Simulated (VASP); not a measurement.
Level of theory: PBE GGA, VASP's PBE PAW potentials (set 64) (plane waves; VASP).

A VASP calculation is set up with these files.

### POSCAR
```
HgPd
1
    3.0613900000     0.0000000000     0.0000000000
    0.0000000000     3.0613900000     0.0000000000
    0.0000000000     0.0000000000     3.7747700000
Hg Pd
1 1
Direct
  0.0000000000   0.0000000000   0.0000000000
  0.5000000000   0.5000000000   0.5000000000
```

### INCAR
```
! general
SYSTEM   =  HgPd
PREC     =  Accurate
ENCUT    =  325   ! plane-wave cut-off (eV)
LREAL    =  .False.
LASPH    =  .True.   ! aspherical one-centre terms

! electronic loop
EDIFF    =  1E-6   ! SCF stop (eV)
NELM     =  100   ! most electronic steps
ALGO     =  Normal   ! blocked Davidson
LMAXMIX  =  6   ! l cut-off of mixed one-centre charges

! smearing
ISMEAR   =  1   ! Methfessel-Paxton
SIGMA    =  0.1   ! width (eV)

! functional
GGA      =  PE   ! PBE

! ions
ISIF     =  2   ! forces and stress, cell fixed

! output
LWAVE    =  .False.
LCHARG   =  .False.
```

File KPOINTS:
```
Automatic mesh
0
Gamma
11 11 9
0 0 0
```

POTCAR, in this order: Hg Pd (PBE.64 set). Program: vasp_std.

At this cut-off the stress carries a Pulay error, which pulls relaxed volumes low.

**Question.** Predict the energy per atom (σ→0), pressure.

**Answer.** 
```yaml
energy per atom (σ→0): -2.851 eV/atom
pressure: 2.00 GPa
```

File OSZICAR:
```
...
DAV:   6    -0.574483385437E+01    0.28046E+00   -0.82319E-01  3684   0.153E+01    0.699E+00
DAV:   7    -0.571340424271E+01    0.31430E-01   -0.20023E-01  3269   0.468E+00    0.335E+00
DAV:   8    -0.570288303665E+01    0.10521E-01   -0.33642E-02  3612   0.245E+00    0.109E+00
DAV:   9    -0.570199902366E+01    0.88401E-03   -0.57460E-03  3374   0.118E+00    0.114E-01
DAV:  10    -0.570198686509E+01    0.12159E-04   -0.16270E-04  3704   0.109E-01    0.552E-02
DAV:  11    -0.570199536648E+01   -0.85014E-05   -0.25848E-05  3472   0.617E-02    0.523E-03
DAV:  12    -0.570199529636E+01    0.70123E-07   -0.16868E-06  2415   0.198E-02
   1 F= -.57019953E+01 E0= -.57018218E+01  d E =-.520513E-03
```

The structure comes from a computed database's HgPd entry (P4/mmm); how it stands against other phases isn't given here. The cell was not relaxed at this level. The run is one of a series of settings (ENCUT = 325 against the base run), some of them coarse on purpose.
